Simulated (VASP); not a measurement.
Given:

```
CELL_PARAMETERS angstrom
      0.00000     3.06030     3.06030
      3.06030     0.00000     3.06030
      3.06030     3.06030     0.00000
ATOMIC_POSITIONS crystal
  Hg 0.00000 0.00000 0.00000
  Se 0.25000 0.25000 0.25000
```

Computed with PBE GGA with D4 dispersion, VASP's PBE PAW potentials (set 64) (plane waves; VASP 6.6.1). Run with 520 eV cut-off, 10×10×10 Γ-centred mesh, first-order Methfessel-Paxton smearing of 0.10 eV, potentials Hg Se.

Question: Give the stress tensor in GPa (positive for a compressed cell).

Answer: 
```
1.59  0.00  0.00
0.00  1.59  0.00
0.00  0.00  1.59
```
The pressure is its mean diagonal, 1.59 GPa.

The compound is HgSe in the zinc blende structure. This cell is one point of a volume scan, at 0.97 of the reference volume.
